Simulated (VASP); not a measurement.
# Mg3Be (Pm-3m) in VASP: notebook, part 2 of 2

VASP 6.6.1.

### Step 3. Single point, PBEsol

This run uses another cell than the first one, of 18.84 Å³/atom, 1.020 times its volume.

Contents of INCAR:

```
SYSTEM = Mg3Be
PREC = Accurate
ENCUT = 520
EDIFF = 1E-6
ISMEAR = 1
SIGMA = 0.05
LREAL = .False.
LASPH = .True.
NELM = 80
ALGO = Normal
ISIF = 2
LWAVE = .False.
LCHARG = .False.
GGA = PS
NBANDS = 12
```

Contents of KPOINTS:

```
regular mesh
0
Gamma
  6 6 6
  0 0 0
```

Contents of POSCAR:

```
Mg3Be
1.0
    4.2235607750      0.0000000000      0.0000000000
    0.0000000000      4.2235607750      0.0000000000
    0.0000000000      0.0000000000      4.2235607750
Be Mg
1 3
Direct
    0.0000000000      0.0000000000      0.0000000000
    0.0000000000      0.5000000000      0.5000000000
    0.5000000000      0.0000000000      0.5000000000
    0.5000000000      0.5000000000      0.0000000000
```

Potentials or basis: VASP PAW PBE potentials, release 64 (Be, Mg).

The run is started by

```
$ cat potpaw_PBE.64/Be/POTCAR potpaw_PBE.64/Mg/POTCAR > POTCAR
$ mpirun -np 1 vasp_std > vasp.out
```

OUTCAR:

```text
SYSTEM = Mg3Be
   PREC = Accurate
   ENCUT = 520
   EDIFF = 1E-6
   ISMEAR = 1
   LREAL = .False.
   LASPH = .True.
   NELM = 80
   ISIF = 2
   GGA = PS

 ion  position               nearest neighbor table
   1  0.000  0.000  0.000-   2 2.99   3 2.99   4 2.99   2 2.99   3 2.99   2 2.99   4 2.99   2 2.99
                             3 2.99   4 2.99   3 2.99   4 2.99
   2  0.000  0.500  0.500-   1 2.99   3 2.99   4 2.99   1 2.99   4 2.99   1 2.99   3 2.99   1 2.99
                             3 2.99   4 2.99   4 2.99   3 2.99
   3  0.500  0.000  0.500-   1 2.99   2 2.99   4 2.99   1 2.99   4 2.99   2 2.99   4 2.99   4 2.99
                             1 2.99   2 2.99   1 2.99   2 2.99
   4  0.500  0.500  0.000-   1 2.99   2 2.99   3 2.99   2 2.99   3 2.99   1 2.99   3 2.99   3 2.99
                             1 2.99   2 2.99   2 2.99   1 2.99

  LATTYP: Found a simple cubic cell.
 ALAT       =     4.2235607750

  Lattice vectors:

 A1 = (   4.2235607750,   0.0000000000,   0.0000000000)
 A2 = (   0.0000000000,   4.2235607750,   0.0000000000)
 A3 = (   0.0000000000,   0.0000000000,   4.2235607750)

Analysis of symmetry for initial positions (statically):
=====================================================================
 Subroutine PRICEL returns:
 Original cell was already a primitive cell.

 Routine SETGRP: Setting up the symmetry group for a
 simple cubic supercell.

 Subroutine GETGRP returns: Found 48 space group operations
 (whereof 48 operations were pure point group operations)
 out of a pool of 48 trial point group operations.

The static configuration has the point symmetry O_h .

Analysis of symmetry for dynamics (positions and initial velocities):
=====================================================================
 Subroutine PRICEL returns:
 Original cell was already a primitive cell.

 Routine SETGRP: Setting up the symmetry group for a
 simple cubic supercell.

 Subroutine GETGRP returns: Found 48 space group operations
 (whereof 48 operations were pure point group operations)
 out of a pool of 48 trial point group operations.

The dynamic configuration has the point symmetry O_h .

 Subroutine INISYM returns: Found 48 space group operations
 (whereof 48 operations are pure point group operations),
 and found     1 'primitive' translations

----------------------------------------------------------------------------------------

                                     Primitive cell

  volume of cell :      75.3418

  direct lattice vectors                    reciprocal lattice vectors
     4.223560775  0.000000000  0.000000000     0.236767044  0.000000000  0.000000000
     0.000000000  4.223560775  0.000000000     0.000000000  0.236767044  0.000000000
     0.000000000  0.000000000  4.223560775     0.000000000  0.000000000  0.236767044

  length of vectors
     4.223560775  4.223560775  4.223560775     0.236767044  0.236767044  0.236767044

  position of ions in fractional coordinates (direct lattice)
     0.000000000  0.000000000  0.000000000
     0.000000000  0.500000000  0.500000000
     0.500000000  0.000000000  0.500000000
     0.500000000  0.500000000  0.000000000

  ion indices of the primitive-cell ions
   primitive index   ion index
                 1           1
                 2           2
                 3           3
                 4           4

----------------------------------------------------------------------------------------

 KPOINTS: regular mesh
[... 52 lines left out ...]
   NGXF,Y,Z  is equivalent  to a cutoff of  25.19, 25.19, 25.19 a.u.
 SYSTEM =  Mg3Be
   PREC   = accura    normal or accurate (medium, high low for compatibility)
   ISTART =      0    job   : 0-new  1-cont  2-samecut
   ICHARG =      2    charge: 1-file 2-atom 10-const
   ISPIN  =      1    spin polarized calculation?
   LNONCOLLINEAR =      F non collinear calculations
   LSORBIT =      F    spin-orbit coupling
   LASPH  =      T    aspherical Exc in radial PAW
   ENCUT  =  520.0 eV  38.22 Ry    6.18 a.u.   7.85  7.85  7.85*2*pi/ulx,y,z
   NELM   =     80;   NELMIN=  2; NELMDL= -5     # of ELM steps
   EDIFF  = 0.1E-05   stopping-criterion for ELM
   LREAL  =      F    real-space projection
   EDIFFG = 0.1E-04   stopping-criterion for IOM
   NSW    =      0    number of steps for IOM
   IBRION =     -1    ionic relax: 0-MD 1-quasi-New 2-CG
   NFREE  =      0    steps in history (QN), initial steepest desc. (CG)
   ISIF   =      2    stress and relaxation
   ISYM   =      2    0-nonsym 1-usesym 2-fastsym
   POTIM  = 0.5000    time-step for ionic-motion
   TEBEG  =    0.0;   TEEND  =   0.0 temperature during run
   PSTRESS=    0.0 pullay stress
   NELECT =       8.0000    total number of electrons
   NUPDOWN=      -1.0000    fix difference up-down
   EMIN   =  10.00;   EMAX   =-10.00  energy-range for DOS
   EFERMI =   0.00;   METHOD = LEGACY
   ISMEAR =     1;   SIGMA  =   0.05  broadening in eV -4-tet -1-fermi 0-gaus
   EFERMI_NEDOS =   21; number of points for ismear=-14 and -15
   IALGO  =     38    algorithm
   IMIX   =      4    mixing-type and parameters
     AMIX     =   0.40;   BMIX     =  1.00
     AMIX_MAG =   1.60;   BMIX_MAG =  1.00
  volume/ion in A,a.u.               =      18.84       127.11
  Fermi-wavevector in a.u.,A,eV,Ry     =   0.775222  1.464957  8.176681  0.600969
  Thomas-Fermi vector in A             =   1.877444
   LORBIT       =      0    0 simple, 1 ext, 2 COOP (PROOUT), +10 PAW based schemes
   GGA     = PS    functional components
   LHFCALC =     F    Hartree Fock is set to
   AEXX    =    0.0000 exact exchange contribution
   IVDW    =     0    specifies the selected vdW correction
   LEPSILON=     F    determine dielectric tensor
   LRPA    =     F    only Hartree local field effects (RPA)
 non-spin polarized calculation
 Methfessel and Paxton  Order N= 1 SIGMA  =   0.05
  energy-cutoff  :      520.00
  volume of cell :       75.34
 maximum number of plane-waves:      2054
 NGX is ok and might be reduce to    32
   NGX = 15   NGY = 15   NGZ = 15

 number of electron       8.0000000 magnetization

 Free energy of the ion-electron system (eV)
  ---------------------------------------------------
  ext. energy  EPLUGINS =         0.00000000
  ---------------------------------------------------
  free energy    TOTEN  =        -8.00941467 eV

  energy without entropy =       -8.00776515  energy(sigma->0) =       -8.00886483

 E-fermi :   3.0406     XC(G=0):  -8.9019

 val. band max:        2.9932518184   @ k =   0.5000   0.1667   0.0000
 cond. band min:       3.0525510460   @ k =   0.5000   0.1667   0.1667
 fundamental gap:      0.0592992276
 Fermi energy:         3.0405851415

 k-point     1 :       0.0000    0.0000    0.0000
  band No.  band energies     occupation
      1      -4.4368      2.00000
      2       2.6762      2.00000
      3       2.6762      2.00000
      4       2.6762      2.00000
      5       3.4084     -0.00000
      6       4.7807      0.00000
      7       4.7807      0.00000
      8       9.3065      0.00000
      9       9.3065      0.00000
     10       9.3065      0.00000
     11      10.3845      0.00000
     12      10.3845      0.00000
[... 271 lines left out ...]
 k-point    20 :       0.5000    0.5000    0.5000
  band No.  band energies     occupation
      1       1.0622      2.00000
      2       1.0622      2.00000
      3       1.0622      2.00000
      4       1.1343      2.00000
      5       1.1536      2.00000
      6       2.2904      2.00000
      7       2.2904      2.00000
      8       2.2904      2.00000
      9      12.9756      0.00000
     10      12.9756      0.00000
     11      12.9756      0.00000
     12      15.9243      0.00000

------------------------ aborting loop because EDIFF is reached ----------------------------------------

  FORCE on cell =-STRESS in cart. coord.  units (eV):
  Direction    XX          YY          ZZ          XY          YZ          ZX
  --------------------------------------------------------------------------------------
  -------------------------------------------------------------------------------------
  Total       -0.4218630     -0.4218630     -0.4218630      0.0000000      0.0000000      0.0000000
  in kB       -8.9711012     -8.9711012     -8.9711012      0.0000000      0.0000000      0.0000000
  external PRESSURE =      -8.9711012 kB  Pullay stress =       0.0000000 kB

 VOLUME and BASIS-vectors are now :
 -----------------------------------------------------------------------------
  energy-cutoff  :      520.00
  volume of cell :       75.34
      direct lattice vectors                 reciprocal lattice vectors
     4.223560775  0.000000000  0.000000000     0.236767044  0.000000000  0.000000000
     0.000000000  4.223560775  0.000000000     0.000000000  0.236767044  0.000000000
     0.000000000  0.000000000  4.223560775     0.000000000  0.000000000  0.236767044

 POSITION                                       TOTAL-FORCE (eV/Angst)
 -----------------------------------------------------------------------------------
      0.00000      0.00000      0.00000         0.000000      0.000000      0.000000
      0.00000      2.11178      2.11178         0.000000      0.000000      0.000000
      2.11178      0.00000      2.11178         0.000000      0.000000      0.000000
      2.11178      2.11178      0.00000         0.000000      0.000000      0.000000
 -----------------------------------------------------------------------------------
    total drift:                                0.000000      0.000000      0.000000

  FREE ENERGIE OF THE ION-ELECTRON SYSTEM (eV)
  ---------------------------------------------------
  free  energy   TOTEN  =        -8.0094146732 eV

  energy  without entropy=       -8.0077651535  energy(sigma->0) =       -8.00886483
```

OSZICAR:

```text
N       E                     dE             d eps       ncg     rms          rms(c)
DAV:   1     0.200316910221E+01    0.20032E+01   -0.26901E+03   480   0.494E+02
DAV:   2    -0.785773218652E+01   -0.98609E+01   -0.95177E+01   604   0.607E+01
DAV:   3    -0.816686736200E+01   -0.30914E+00   -0.30213E+00   624   0.835E+00
DAV:   4    -0.816887878266E+01   -0.20114E-02   -0.20112E-02   568   0.846E-01
DAV:   5    -0.816890226404E+01   -0.23481E-04   -0.23481E-04   628   0.960E-02    0.164E+00
DAV:   6    -0.803818033837E+01    0.13072E+00   -0.20179E-01   560   0.143E+00    0.892E-01
DAV:   7    -0.801482732138E+01    0.23353E-01   -0.44822E-02   616   0.795E-01    0.403E-01
DAV:   8    -0.800946545317E+01    0.53619E-02   -0.48099E-03   548   0.356E-01    0.311E-02
DAV:   9    -0.800941690294E+01    0.48550E-04   -0.13631E-04   580   0.589E-02    0.156E-02
DAV:  10    -0.800941461319E+01    0.22897E-05   -0.93856E-06   568   0.142E-02    0.224E-03
DAV:  11    -0.800941467316E+01   -0.59971E-07   -0.13972E-06   496   0.449E-03
   1 F= -.80094147E+01 E0= -.80088648E+01  d E =-.164952E-02
```

It took 13 s on 1 thread of AMD EPYC 9R45 (Zen 5), shared host; peak memory 0.14 GiB.

Results:

| Quantity | Value |
| --- | --- |
| Free energy | -8.0094 eV |
| Pressure | -0.9 GPa |
| Band gap on the k mesh | zero (band 4 reaches 4.06 eV, above the bottom of band 5 at 1.15 eV) |

Caveat: the PAW data sets were made with another functional, which shifts forces and pressure a little.
